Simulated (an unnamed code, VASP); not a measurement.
## RuPt28 (S9(221) boundary in fcc Pt with Ru (substitutional)) in two plane-wave programs

Wanted: the spread between two codes on one cell, functional and k mesh. Of the first pair: The structure shown is the start of the unnamed-code relaxation below; VASP solves that cell, so the two are compared at the walk's first step.

Method: plane waves, with VASP 6.6.1 beside it; PBE, in the unnamed code.

**1. The structure**

The cell holds 29 atoms: 28 Pt and 1 Ru. Cell: a = 2.773 Å, b = 8.319 Å, c = 29.955 Å, α = 90.0°, β = 90.0°, γ = 90.0°. It derives from Pt. As first built, before any earlier steps moved the atoms or strained the cell (in the runner's words): plane [2, 2, 1]; removed 2; opened 0. Vacuum lies along c.

**2. The unnamed code: relaxation, PBE**

The unnamed code runs on its PAW soft_1 files.

The two programs are compared at the cell with which this relaxation starts, whose forces are those of its first step.

File input.yaml:

```yaml
crystal:
  lattice:
    - [2.7731313745, 0.0, 0.0]
    - [0.0, 8.3193941234, 0.0]
    - [0.0, 0.0, 29.9553666657]
  atoms:
    - { symbol: Pt, position: [0.5000000002, 0.388888889, 0.1669149991] }
    - { symbol: Pt, position: [2.0e-10, 0.6666666667, 0.1887352405] }
    - { symbol: Pt, position: [0.5000000002, 0.9444444445, 0.210555482] }
    - { symbol: Pt, position: [2.0e-10, 0.2222222223, 0.2323757234] }
    - { symbol: Pt, position: [0.5000000002, 0.5000000001, 0.2541959649] }
    - { symbol: Pt, position: [1.0e-10, 0.7777777778, 0.2760162063] }
    - { symbol: Pt, position: [0.5000000001, 0.0555555556, 0.2978364478] }
    - { symbol: Pt, position: [1.0e-10, 0.3333333334, 0.3196566892] }
    - { symbol: Pt, position: [0.5000000001, 0.6111111111, 0.3414769307] }
    - { symbol: Pt, position: [1.0e-10, 0.8888888889, 0.3632971721] }
    - { symbol: Pt, position: [0.5000000001, 0.1666666667, 0.3851174136] }
    - { symbol: Pt, position: [0.0, 0.4444444445, 0.406937655] }
    - { symbol: Pt, position: [0.5, 0.7222222222, 0.4287578965] }
    - { symbol: Ru, position: [0.0, 0.0, 0.4505781379] }
    - { symbol: Pt, position: [0.0, 0.4444444445, 0.4942186208] }
    - { symbol: Pt, position: [0.5000000001, 0.1666666667, 0.5160388623] }
    - { symbol: Pt, position: [1.0e-10, 0.8888888889, 0.5378591037] }
    - { symbol: Pt, position: [0.5000000001, 0.6111111111, 0.5596793452] }
    - { symbol: Pt, position: [1.0e-10, 0.3333333334, 0.5814995866] }
    - { symbol: Pt, position: [0.5000000001, 0.0555555556, 0.6033198281] }
    - { symbol: Pt, position: [1.0e-10, 0.7777777778, 0.6251400695] }
    - { symbol: Pt, position: [0.5000000002, 0.5000000001, 0.6469603109] }
    - { symbol: Pt, position: [2.0e-10, 0.2222222223, 0.6687805524] }
    - { symbol: Pt, position: [0.5000000002, 0.9444444445, 0.6906007938] }
    - { symbol: Pt, position: [2.0e-10, 0.6666666667, 0.7124210353] }
    - { symbol: Pt, position: [0.5000000002, 0.388888889, 0.7342412767] }
    - { symbol: Pt, position: [3.0e-10, 0.1111111112, 0.7560615182] }
    - { symbol: Pt, position: [0.5000000003, 0.8333333334, 0.7778817596] }
    - { symbol: Pt, position: [3.0e-10, 0.5555555557, 0.7997020011] }
kpoints:
  mp_grid: { grid: [8, 3, 1] }
hamiltonian:
  xc: pbe
  pseudopotentials: { kind: paw, paw: { folder: soft_1 } }
scf:
  occupations: { method: fermi_dirac, width: 0.1 }
relax:
  f_tol: 0.03
  max_steps: 80
  constraints: [{ sites: [0, 1, 2, 3, 4] }]
```

The run is started by

```console
> dft run input.yaml --threads 4 --pin off --max-ram 15360MiB --backend cpu --events-out ev --progress --plain --runs-dir out
```

Numbers of over 12 decimals in the logs are rounded to 6 here.

Log:

```text
Engine: dft, aarch64-unknown-linux-gnu
Pseudopotentials: kind: paw
Pseudopotential: Pt, paw, valence charge 18, recommended cutoff 420 eV (normal), soft_1/Pt.paw
Pseudopotential: Ru, paw, valence charge 16, recommended cutoff 420 eV (normal), soft_1/Ru.paw
Functional definition: PBE
  parameter kappa = 0.804
  parameter beta = 0.066725
  exchange = pbe_x(kappa = kappa, mu = beta*pi^2/3)
  correlation = pbe_c(beta = beta)
Crystal: 29 atoms, lattice volume = 691.093 Å³
Basis set: ecut = 420 eV, 13555 PW (Γ), exchange–correlation on 40×120×432 points (8 copies of the dense FFT grid, shifted against one another)
Bands: 312, of which v1, the nominal top of the filled ones, is band 260 counted from 1 (259 counted from 0)
Symmetry: 2 space group operations
Space group: Pm (ITA 6), of the structure as read, at distance tolerance 8.8e-5 Å
k-points: 10 of 24 (time reversal used)
Non-local potential: Pt, projectors of the file, l = 0: 3, l = 1: 2, l = 2: 2, l = 3: 1
Non-local potential: Ru, projectors of the file, l = 0: 3, l = 1: 2, l = 2: 2, l = 3: 1
PAW form: soft (Blöchl's): semilocal exchange-correlation on the pseudo side does not see the compensation charge
PAW one-centre angular grid: Pt, 590 points (default); XC on 64 Gauss nodes
PAW one-centre angular grid: Ru, 590 points (default); XC on 64 Gauss nodes
Initial density: superposition of atomic densities (neutral atoms: chi_scale 0, normalization atom)
Initial wavefunctions: pseudopotential atomic-orbital guess
Functional: x = pbe(κ = 0.804, μ = 0.219515), c = pbe(β = 0.066725)
SCF iter   1: F=—  HF=-356574.657802 eV  |F-HF|=—  |Δ(HF+E_count)|=         —  Δρ=7.29e-2  dr2=5.26e1  ethr=3.10e-3  ⟨swp⟩=6.0  Hψ=11224  notcnv=0  defer=86
preconditioner: auto → LDOS  [metal: Δε(μ)=0.008 eV  Ē_g=7.419 eV  σ=0.100 eV  W_gap=0.02  n_scr=200 (ndim 8)  ℏωp=24.0 eV  f_vac=0.312  D(μ)=46.95/eV (n_scr^D=530)  β→1.0]
SCF iter   2: F=—  HF=-356571.978185 eV  |F-HF|=—  |Δ(HF+E_count)|=    2.68e0  Δρ=5.91e-2  dr2=2.67e1  ethr=3.10e-3  ⟨swp⟩=3.0  Hψ=7461  notcnv=0  defer=233
SCF iter   3: F=—  HF=-356564.522158 eV  |F-HF|=—  |Δ(HF+E_count)|=    7.46e0  Δρ=1.05e-2  dr2=1.96e0  ethr=3.10e-3  ⟨swp⟩=2.0  Hψ=5921  notcnv=0  defer=260
SCF iter   4: F=—  HF=-356564.315671 eV  |F-HF|=—  |Δ(HF+E_count)|=   2.06e-1  Δρ=3.32e-3  dr2=3.62e-1  ethr=3.78e-4  ⟨swp⟩=3.0  Hψ=5676  notcnv=0  defer=249
SCF iter   5: F=—  HF=-356564.269947 eV  |F-HF|=—  |Δ(HF+E_count)|=   4.57e-2  Δρ=1.44e-3  dr2=3.70e-2  ethr=6.96e-5  ⟨swp⟩=2.0  Hψ=4357  notcnv=0  defer=249
SCF iter   6: F=—  HF=-356564.267171 eV  |F-HF|=—  |Δ(HF+E_count)|=   2.78e-3  Δρ=5.98e-4  dr2=6.40e-3  ethr=7.11e-6  ⟨swp⟩=2.0  Hψ=4363  notcnv=0  defer=249
SCF iter   7: F=—  HF=-356564.266598 eV  |F-HF|=—  |Δ(HF+E_count)|=   5.73e-4  Δρ=2.71e-4  dr2=1.68e-3  ethr=1.23e-6  ⟨swp⟩=2.0  Hψ=4322  notcnv=0  defer=249
SCF iter   8: F=—  HF=-356564.266551 eV  |F-HF|=—  |Δ(HF+E_count)|=   4.70e-5  Δρ=1.21e-4  dr2=1.86e-4  ethr=3.24e-7  ⟨swp⟩=2.0  Hψ=4129  notcnv=0  defer=249
SCF iter   9: F=—  HF=-356564.266533 eV  |F-HF|=—  |Δ(HF+E_count)|=   1.80e-5  Δρ=5.36e-5  dr2=5.39e-5  ethr=3.57e-8  ⟨swp⟩=2.0  Hψ=4173  notcnv=0  defer=249
SCF iter  10: F=-356564.266515 eV  HF=-356564.266531 eV  |F-HF|=1.59e-5  |Δ(HF+E_count)|=   1.77e-6  Δρ=2.75e-5  dr2=1.73e-5  ethr=4.33e-9  ⟨swp⟩=4.0  Hψ=9596  notcnv=0
SCF 1 converged in 10 iterations: F = -356564.266515 eV  dr2 = 1.73e-5
  greatest PAW one-centre occupation: 1.000 electrons in one spin orbital (limit 2), on the Pt atom at site 20 (counted from 0), in its partial waves of l = 0
relax step   1: F+E_penalty+E_count = -356564.26651549 eV  Δ(F+E_penalty+E_count) = +0.000e0 eV  max|allowed force component| = 1.389e0 eV/Å  Δτ_max = 0.0000 Å  (10 SCF iters, dr2 threshold 2.25e-5 eV, accepted)
[...]
relax step   7: F+E_penalty+E_count = -356565.25541592 eV  Δ(F+E_penalty+E_count) = -3.756e-3 eV  max|allowed force component| = 3.699e-2 eV/Å  Δτ_max = 0.0967 Å  (10 SCF iters, accepted)
[...]
relax step   8: F+E_penalty+E_count = -356565.25603850 eV  Δ(F+E_penalty+E_count) = -6.226e-4 eV  max|allowed force component| = 9.199e-3 eV/Å  Δτ_max = 0.0265 Å  (7 SCF iters, dr2 threshold 9.23e-7 eV, accepted)
[...]
relax step   9: F+E_penalty+E_count = -356565.25603889 eV  Δ(F+E_penalty+E_count) = -3.858e-7 eV  max|allowed force component| = 9.231e-3 eV/Å  Δτ_max = 0.0000 Å  (4 SCF iters, accepted)
SCF converged after 4 iterations
Free energy (F): -356565.256039 eV
Harris-Foulkes:  -356565.256039 eV  (|F-HF|=3.26e-9)
Internal energy: -356563.706851 eV  (E = F + TS)
E sigma→0 (E₀):  -356564.481445 eV
Entropy (-TS):   -1.549188 eV (-53.420 meV/atom)
Fermi energy:    12.664836 eV
--- Per-component energies (eV) ---
  E_band       = -9085.436726
  E_kinetic    = 17143.110041
  E_local      = -626841.190505  (includes V_loc(G=0)·N_el)
  E_nonlocal   = 6119.516960
  E_hartree    = 305729.128229
  E_xc         = -6658.026481
  E_vxc        = -7789.808445  (∫ρ·V_xc dr)
  E_paw        = -269047.798227  (= ΣΔE_a)
  E_vpaw       = -9175.342631  (= ΣTr[D̂ρ^β])
  E_aug_tail   = 0.032259  (compensation charges beyond the density's cutoff)
  E_ewald      = 216991.520873
  E_smearing   = -1.549188  (= −TS)
  E_closure    = 0.000000  (closes the sum)
  Σ components = -356565.256039   (vs F -356565.256039, Δ=0.00e0)
--- Forces (eV/Å), atoms counted from 1 ---
  atom   1  Pt     0.00000000     0.36562582     0.49473099
  atom   2  Pt    -0.00000000     0.37870276    -0.32317432
  atom   3  Pt    -0.00000000    -0.26961687    -0.16237111
  atom   4  Pt    -0.00000000    -0.60107117    -0.54303722
  atom   5  Pt     0.00000000     0.12241124     0.53927500
  atom   6  Pt    -0.00000000    -0.00224341    -0.00049421
  atom   7  Pt    -0.00000000     0.00075044    -0.00787274
  atom   8  Pt    -0.00000000     0.00546984    -0.00209209
  atom   9  Pt     0.00000000     0.00146678     0.00143763
  atom  10  Pt     0.00000000    -0.00352055     0.00149175
  atom  11  Pt    -0.00000000    -0.00205065     0.00135778
  atom  12  Pt    -0.00000000     0.00212538    -0.00497928
  atom  13  Pt    -0.00000000    -0.00424718     0.00520922
  atom  14  Ru     0.00000000     0.00542311    -0.00394728
  atom  15  Pt     0.00000000     0.00102546    -0.00122513
  atom  16  Pt    -0.00000000     0.00199075     0.00135394
  atom  17  Pt    -0.00000000     0.00490277     0.00923063
  atom  18  Pt     0.00000000    -0.00081287    -0.00163823
  atom  19  Pt     0.00000000    -0.00609632    -0.00015537
  atom  20  Pt     0.00000000    -0.00142893    -0.00235451
  atom  21  Pt    -0.00000000    -0.00141478    -0.00031456
  atom  22  Pt     0.00000000    -0.00185281     0.00106024
  atom  23  Pt    -0.00000000    -0.00197860    -0.00079377
  atom  24  Pt    -0.00000000     0.00080183     0.00299976
  atom  25  Pt     0.00000000     0.00144169     0.00060503
  atom  26  Pt     0.00000000    -0.00041030     0.00009754
  atom  27  Pt     0.00000000     0.00109832     0.00063957
  atom  28  Pt     0.00000000     0.00153305    -0.00028372
  atom  29  Pt    -0.00000000     0.00195323    -0.00478501
  max |Σ_I F_I| component: 2.95e-5 eV/Å
--- Relaxed structure (9 steps of the walk, 9 accepted, 0 SCFs on fresh bases) ---
  F+E_penalty+E_count = -356565.25603889 eV   max|allowed force component| = 9.231e-3 eV/Å
  atoms:
    - { symbol: Pt, position: [0.5, 0.388888889, 0.166915] }
    - { symbol: Pt, position: [0.0, 0.666667, 0.188735] }
    - { symbol: Pt, position: [0.5, 0.944444, 0.210555] }
    - { symbol: Pt, position: [0.0, 0.2222222223, 0.232376] }
    - { symbol: Pt, position: [0.5, 0.500000, 0.254196] }
    - { symbol: Pt, position: [2.7749469013507278e-18, 0.784433, 0.278330] }
    - { symbol: Pt, position: [0.5, 0.063383, 0.301249] }
    - { symbol: Pt, position: [3.98833192258661e-18, 0.340122, 0.322982] }
    - { symbol: Pt, position: [0.5, 0.624673, 0.343202] }
    - { symbol: Pt, position: [7.342471597111166e-18, 0.902023, 0.369420] }
    - { symbol: Pt, position: [0.5, 0.182124, 0.394080] }
    - { symbol: Pt, position: [2.1315196781014396e-18, 0.459225, 0.408715] }
    - { symbol: Pt, position: [0.5, 0.738965, 0.438367] }
    - { symbol: Ru, position: [3.3472895123461323e-18, 0.014270, 0.453369] }
    - { symbol: Pt, position: [-1.0749001693896435e-18, 0.511267, 0.493322] }
    - { symbol: Pt, position: [0.5, 0.221168, 0.508470] }
    - { symbol: Pt, position: [-2.266993522331404e-18, 0.948203, 0.535969] }
    - { symbol: Pt, position: [0.5, 0.677933, 0.557260] }
    - { symbol: Pt, position: [-3.017303958252271e-18, 0.391526, 0.578984] }
    - { symbol: Pt, position: [0.5, 0.115825, 0.603704] }
    - { symbol: Pt, position: [4.316682179298862e-19, 0.831041, 0.625500] }
    - { symbol: Pt, position: [0.5, 0.547544, 0.647318] }
    - { symbol: Pt, position: [3.8375784417540044e-18, 0.274774, 0.671980] }
    - { symbol: Pt, position: [0.5, 0.994958, 0.692064] }
    - { symbol: Pt, position: [7.7500777129940775e-19, 0.707422, 0.713067] }
    - { symbol: Pt, position: [0.5, 0.422478, 0.742580] }
    - { symbol: Pt, position: [1.4206779015447884e-17, 0.150686, 0.763068] }
    - { symbol: Pt, position: [0.500000, 0.882924, 0.781221] }
    - { symbol: Pt, position: [6.670453300827141e-18, 0.612666, 0.800424] }
```

The job ended after 12 min (4 threads of Arm Neoverse V1, shared host; peak memory 4.4 GiB).

(Part 1 of 3 ends here.)

[Lines on the potential files, build, host, timing and source positions are cut from VASP's logs without a mark.]

[Logs are printed without paths, hosts, clocks, repeated set-up lines and the standing remarks that a program may print on its own settings, such as how far it seeks lower states.]

[Hosts, paths, dates, database ids (printed as entryN), source tags and the programs' standing remarks are cut or masked in the printed files.]

[VASP runs that did not converge can be left out without a line of their own.]
